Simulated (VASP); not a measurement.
All values below come from PBE GGA, VASP's PBE PAW potentials (set 64) (plane waves; VASP).

Input for VASP

### INCAR
```
# general
SYSTEM  =C
PREC    =Accurate
ENCUT   =400
LREAL   =.FALSE.
LASPH   =.TRUE.

# electronic loop
EDIFF   =1E-8
NELM    =100
ALGO    =Normal

# smearing
ISMEAR  =0
SIGMA   =0.01

# functional
GGA     =PE

# ions
IBRION  =8
NSW     =1
ISIF    =2

# output
LWAVE   =.FALSE.
LCHARG  =.FALSE.

# other
LEPSILON=.TRUE.
```

File KPOINTS:
```
Automatic mesh
0
Gamma
13 13 13
0 0 0
```

POSCAR:
```
C
1.0
  0.0000000000   1.7942620000   1.7942620000
  1.7942620000   0.0000000000   1.7942620000
  1.7942620000   1.7942620000   0.0000000000
C
2
direct
  0.5000000000   0.5000000000   0.5000000000
  0.7500000000   0.7500000000   0.7500000000
```

POTCAR, in this order: C (PBE.64 set). Program: vasp_std.

The resulting files:

### OSZICAR
```
...
 Linear response G [H, r] |phi>, progress :
  Direction:   3
       N       E                     dE             d eps       ncg     rms
RMM:   1    -0.258270122839E+02   -0.25827E+02    0.18824E+01  2964   0.518E+01
RMM:   2    -0.223754530673E+02    0.34516E+01   -0.11159E+00  2091   0.101E+01
RMM:   3    -0.223844257084E+02   -0.89726E-02   -0.84640E-03  2173   0.767E-01
RMM:   4    -0.223844659551E+02   -0.40247E-04    0.12198E-03  2256   0.998E-02
RMM:   5    -0.223845771205E+02   -0.11117E-03    0.30146E-04  2193   0.148E-02
RMM:   6    -0.223846003483E+02   -0.23228E-04    0.82502E-05  2108   0.236E-03
RMM:   7    -0.223846064980E+02   -0.61498E-05    0.44204E-05  1625   0.472E-04
RMM:   8    -0.223846070473E+02   -0.54927E-06    0.27911E-04  1347   0.996E-05
RMM:   9    -0.223846078857E+02   -0.83836E-06   -0.93762E-05  1249   0.497E-05
RMM:  10    -0.223846081665E+02   -0.28079E-06   -0.14453E-05  1056   0.387E-05
RMM:  11    -0.223846082122E+02   -0.45694E-07    0.99540E-07   811   0.377E-05
RMM:  12    -0.223846082125E+02   -0.34260E-09    0.00000E+00   520   0.376E-05
 Linear response to external field (no local field effect), progress :
  Direction:   1
       N       E                     dE             d eps       ncg     rms          rms(c)
RMM:   1    -0.187881779585E+00   -0.18788E+00   -0.70393E-01  2740   0.287E+00
RMM:   2    -0.192131638833E+00   -0.42499E-02   -0.14946E-03  2099   0.340E-01
RMM:   3    -0.192144124498E+00   -0.12486E-04   -0.10447E-05  2135   0.230E-02
RMM:   4    -0.192144216357E+00   -0.91859E-07   -0.84436E-08  2121   0.238E-03
RMM:   5    -0.192144216993E+00   -0.63650E-09   -0.80113E-10  1742   0.199E-04
 Linear response to external field (no local field effect), progress :
  Direction:   2
       N       E                     dE             d eps       ncg     rms          rms(c)
RMM:   1    -0.185716144419E+00   -0.18572E+00   -0.67921E-01  2733   0.290E+00
RMM:   2    -0.189919351844E+00   -0.42032E-02   -0.13935E-03  2101   0.338E-01
RMM:   3    -0.189930136491E+00   -0.10785E-04   -0.95746E-06  2128   0.220E-02
RMM:   4    -0.189930218866E+00   -0.82375E-07   -0.71941E-08  2124   0.222E-03
RMM:   5    -0.189930219381E+00   -0.51513E-09   -0.67910E-10  1723   0.184E-04
 Linear response to external field (no local field effect), progress :
  Direction:   3
       N       E                     dE             d eps       ncg     rms          rms(c)
RMM:   1    -0.933952911003E-01   -0.93395E-01   -0.33971E-01  2720   0.214E+00
RMM:   2    -0.956344600837E-01   -0.22392E-02   -0.70948E-04  2099   0.240E-01
RMM:   3    -0.956414040928E-01   -0.69440E-05   -0.62972E-06  2134   0.169E-02
RMM:   4    -0.956414721975E-01   -0.68105E-07   -0.56908E-08  2143   0.179E-03
RMM:   5    -0.956414727615E-01   -0.56395E-09   -0.78260E-10  1614   0.166E-04
 Linear response to external field, progress :
  Direction:   1
       N       E                     dE             d eps       ncg     rms          rms(c)
RMM:   1    -0.155680782713E+00   -0.15568E+00   -0.57445E-01  6393   0.264E+00
RMM:   2    -0.159228578416E+00   -0.35478E-02   -0.11929E-03  4912   0.306E-01    0.723E-01
RMM:   3    -0.158721930559E+00    0.50665E-03   -0.75104E-04  4958   0.256E-01    0.431E-01
RMM:   4    -0.167174455407E+00   -0.84525E-02   -0.11355E-03  4875   0.328E-01    0.384E-02
RMM:   5    -0.167931547667E+00   -0.75709E-03   -0.20509E-05  4960   0.423E-02    0.369E-03
RMM:   6    -0.167966809607E+00   -0.35262E-04   -0.22288E-07  5196   0.497E-03    0.193E-03
RMM:   7    -0.167982973905E+00   -0.16164E-04   -0.12979E-07  5079   0.420E-03    0.184E-04
RMM:   8    -0.167984021815E+00   -0.10479E-05   -0.62935E-10  4714   0.270E-04    0.493E-05
RMM:   9    -0.167983979462E+00    0.42353E-07   -0.67627E-11  4143   0.107E-04    0.447E-06
 Linear response to external field, progress :
  Direction:   2
       N       E                     dE             d eps       ncg     rms          rms(c)
RMM:   1    -0.155658736744E+00   -0.15566E+00   -0.57423E-01  6407   0.264E+00
RMM:   2    -0.159228430962E+00   -0.35697E-02   -0.12019E-03  4912   0.306E-01    0.723E-01
RMM:   3    -0.158722489372E+00    0.50594E-03   -0.75146E-04  4958   0.256E-01    0.431E-01
RMM:   4    -0.167174500504E+00   -0.84520E-02   -0.11356E-03  4875   0.328E-01    0.384E-02
RMM:   5    -0.167931522764E+00   -0.75702E-03   -0.20492E-05  4959   0.423E-02    0.369E-03
RMM:   6    -0.167966812753E+00   -0.35290E-04   -0.22269E-07  5197   0.497E-03    0.193E-03
RMM:   7    -0.167982972640E+00   -0.16160E-04   -0.12977E-07  5078   0.420E-03    0.185E-04
RMM:   8    -0.167984024486E+00   -0.10518E-05   -0.62904E-10  4723   0.271E-04    0.494E-05
RMM:   9    -0.167983981733E+00    0.42753E-07   -0.72422E-11  4163   0.107E-04    0.448E-06
 Linear response to external field, progress :
  Direction:   3
       N       E                     dE             d eps       ncg     rms          rms(c)
RMM:   1    -0.155653696189E+00   -0.15565E+00   -0.57418E-01  6406   0.264E+00
RMM:   2    -0.159228422653E+00   -0.35747E-02   -0.12025E-03  4912   0.306E-01    0.723E-01
RMM:   3    -0.158722488865E+00    0.50593E-03   -0.75150E-04  4958   0.256E-01    0.431E-01
RMM:   4    -0.167174489628E+00   -0.84520E-02   -0.11356E-03  4875   0.328E-01    0.384E-02
RMM:   5    -0.167931522433E+00   -0.75703E-03   -0.20490E-05  4960   0.423E-02    0.369E-03
RMM:   6    -0.167966813834E+00   -0.35291E-04   -0.22277E-07  5194   0.497E-03    0.193E-03
RMM:   7    -0.167982973116E+00   -0.16159E-04   -0.12977E-07  5081   0.420E-03    0.185E-04
RMM:   8    -0.167984025018E+00   -0.10519E-05   -0.63190E-10  4726   0.271E-04    0.494E-05
RMM:   9    -0.167983981942E+00    0.43075E-07   -0.80831E-11  4148   0.107E-04    0.448E-06
 Linear response DOF=           1
 Linear response progress:
  Degree of freedom:   1/  1
       N       E                     dE             d eps       ncg     rms          rms(c)
RMM:   1    -0.119407525194E+00   -0.11941E+00   -0.16543E-02 13183   0.251E+00
RMM:   2    -0.110334784878E+00    0.90727E-02   -0.37137E-03  8418   0.498E-01    0.171E-01
RMM:   3    -0.110480677616E+00   -0.14589E-03   -0.39360E-04  8061   0.126E-01    0.956E-02
RMM:   4    -0.111234412372E+00   -0.75373E-03   -0.41349E-04  7742   0.132E-01    0.134E-02
RMM:   5    -0.111155833536E+00    0.78579E-04   -0.21610E-05  8735   0.205E-02    0.103E-03
RMM:   6    -0.111153365545E+00    0.24680E-05   -0.11427E-06  8609   0.151E-03    0.493E-04
RMM:   7    -0.111149666600E+00    0.36989E-05    0.21804E-08  8931   0.732E-04    0.693E-05
RMM:   8    -0.111149900216E+00   -0.23362E-06   -0.25919E-08  9041   0.125E-04    0.172E-05
RMM:   9    -0.111149660380E+00    0.23984E-06    0.38711E-08  9188   0.306E-05    0.390E-06
RMM:  10    -0.111149664296E+00   -0.39167E-08    0.14937E-09  8320   0.702E-06    0.498E-07
 Linear response finished
```

OUTCAR:
```
------------------------ aborting loop because EDIFF is reached ----------------------------------------

 HEAD OF MICROSCOPIC STATIC DIELECTRIC TENSOR (INDEPENDENT PARTICLE, excluding Hartree and local field effects)
 ------------------------------------------------------
           5.988350    -0.000000     0.000000
           0.000000     5.988350     0.000000
           0.000000    -0.000000     5.988350
 ------------------------------------------------------

 MACROSCOPIC STATIC DIELECTRIC TENSOR (including local field effects in DFT)
 ------------------------------------------------------
           5.879820     0.000000     0.000000
          -0.000000     5.879820    -0.000000
           0.000000     0.000000     5.879820
 ------------------------------------------------------

 PIEZOELECTRIC TENSOR (including local field effects)  for field in x, y, z        (e  Angst)
          XX          YY          ZZ          XY          YZ          ZX
  --------------------------------------------------------------------------------
  x    -0.00000    -0.00000    -0.00000     0.00000     0.00000     0.00000
  y     0.00000     0.00000     0.00000     0.00000     0.00000    -0.00000
  z     0.00000     0.00000     0.00000    -0.00000     0.00000     0.00000

 PIEZOELECTRIC TENSOR (including local field effects)  for field in x, y, z        (C/m^2)
          XX          YY          ZZ          XY          YZ          ZX
  --------------------------------------------------------------------------------
  x    -0.00000    -0.00000    -0.00000     0.00000     0.00000     0.00000
  y     0.00000     0.00000     0.00000     0.00000     0.00000    -0.00000
  z     0.00000     0.00000     0.00000    -0.00000     0.00000     0.00000

 BORN EFFECTIVE CHARGES (including local field effects) (in |e|, cummulative output)
 ---------------------------------------------------------------------------------
 ion    1
    1     0.00000    -0.00000     0.00000
    2    -0.00000     0.00000    -0.00000
    3     0.00000     0.00000     0.00000
 ion    2
    1    -0.00000     0.00000    -0.00000
    2     0.00000    -0.00000     0.00000
    3     0.00000     0.00000    -0.00000

   1 f  =   38.200192 THz   240.018885 2PiTHz 1274.221248 cm-1   157.983229 meV
             X         Y         Z           dx          dy          dz
      1.794262  1.794262  1.794262     0.000000   -0.707107    0.000000
      2.691393  2.691393  2.691393     0.000000    0.707107    0.000000

   2 f  =   38.200192 THz   240.018885 2PiTHz 1274.221248 cm-1   157.983229 meV
             X         Y         Z           dx          dy          dz
      1.794262  1.794262  1.794262    -0.707107    0.000000    0.000000
      2.691393  2.691393  2.691393     0.707107    0.000000    0.000000

   3 f  =   38.200192 THz   240.018885 2PiTHz 1274.221248 cm-1   157.983229 meV
             X         Y         Z           dx          dy          dz
      1.794262  1.794262  1.794262     0.000000    0.000000   -0.707107
      2.691393  2.691393  2.691393     0.000000    0.000000    0.707107

   4 f  =    0.000000 THz     0.000000 2PiTHz    0.000000 cm-1     0.000000 meV
             X         Y         Z           dx          dy          dz
      1.794262  1.794262  1.794262     0.707107    0.000000    0.000000
      2.691393  2.691393  2.691393     0.707107    0.000000    0.000000

   5 f  =    0.000000 THz     0.000000 2PiTHz    0.000000 cm-1     0.000000 meV
             X         Y         Z           dx          dy          dz
      1.794262  1.794262  1.794262     0.000000    0.707107    0.000000
      2.691393  2.691393  2.691393     0.000000    0.707107    0.000000

   6 f  =    0.000000 THz     0.000000 2PiTHz    0.000000 cm-1     0.000000 meV
             X         Y         Z           dx          dy          dz
      1.794262  1.794262  1.794262     0.000000    0.000000    0.707107
      2.691393  2.691393  2.691393     0.000000    0.000000    0.707107

 MACROSCOPIC STATIC DIELECTRIC TENSOR IONIC CONTRIBUTION
 ------------------------------------------------------
           0.000000    -0.000000     0.000000
          -0.000000     0.000000    -0.000000
           0.000000    -0.000000     0.000000
 ------------------------------------------------------

 ELASTIC MODULI CONTR FROM IONIC RELAXATION (kBar)
 Direction    XX          YY          ZZ          XY          YZ          ZX
 --------------------------------------------------------------------------------
 XX          -0.0000     -0.0000     -0.0000      0.0000      0.0000      0.0000
 YY          -0.0000     -0.0000     -0.0000      0.0000      0.0000      0.0000
 ZZ          -0.0000     -0.0000     -0.0000      0.0000      0.0000      0.0000
 XY           0.0000      0.0000      0.0000    -21.4699      0.0000      0.0000
 YZ           0.0000      0.0000      0.0000      0.0000    -21.4699      0.0000
 ZX           0.0000      0.0000      0.0000      0.0000      0.0000    -21.4699
 --------------------------------------------------------------------------------

 PIEZOELECTRIC TENSOR IONIC CONTR  for field in x, y, z        (C/m^2)
          XX          YY          ZZ          XY          YZ          ZX
  --------------------------------------------------------------------------------
  x    -0.00000    -0.00000    -0.00000     0.00000     0.00000    -0.00000
  y    -0.00000     0.00000    -0.00000    -0.00000    -0.00000     0.00000
  z    -0.00000    -0.00000     0.00000     0.00000     0.00000     0.00000
```
(Selected blocks of OUTCAR.)

File OUTCAR:
```
 val. band max:        9.4922656119   @ k =   0.0000   0.0000   0.0000

 cond. band min:      13.5712451633   @ k =   0.3846   0.3846   0.0000


 Fermi energy:         9.5606658987

 k-point     1 :       0.0000    0.0000    0.0000
  band No.  band energies     occupation
      1     -11.7696      2.00000
      2       9.4923      2.00000
      3       9.4923      2.00000
      4       9.4923      2.00000
      5      15.0294      0.00000
      6      15.0294      0.00000
      7      15.0294      0.00000
      8      22.3753      0.00000

 k-point     2 :       0.0769    0.0000    0.0000
  band No.  band energies     occupation
      1     -11.6078      2.00000
      2       8.4290      2.00000
      3       9.2150      2.00000
      4       9.2150      2.00000
      5      15.3852      0.00000
      6      15.3852      0.00000
      7      15.6286      0.00000
      8      22.5317      0.00000

 k-point     3 :       0.1538    0.0000    0.0000
  band No.  band energies     occupation
      1     -11.1240      2.00000
      2       6.1769      2.00000
      3       8.5881      2.00000
      4       8.5881      2.00000
      5      16.1925      0.00000
      6      16.1925      0.00000
      7      16.6148      0.00000
      8      22.9756      0.00000

 k-point     4 :       0.2308    0.0000    0.0000
  band No.  band energies     occupation
      1     -10.3244      2.00000
      2       3.6078      2.00000
      3       7.9164      2.00000
      4       7.9164      2.00000
      5      17.0173      0.00000
      6      17.0173      0.00000
      7      17.3198      0.00000
      8      23.6379      0.00000

 k-point     5 :       0.3077    0.0000    0.0000
  band No.  band energies     occupation
      1      -9.2231      2.00000
      2       1.0405      2.00000
      3       7.3485      2.00000
      4       7.3485      2.00000
      5      17.5657      0.00000
      6      17.5657      0.00000
      7      17.7316      0.00000
...
```

At this cut-off the stress carries a Pulay error, which pulls relaxed volumes low.

The structure is diamond, from a computed database's C entry with its cell rescaled. The cell was not relaxed at this level and is slightly stretched, which lowers the optical phonon frequency somewhat. The run is one of a series of settings (EDIFF = 1E-8, IBRION = 8, LEPSILON = .TRUE., NSW = 1 against the base run), some of them coarse on purpose.
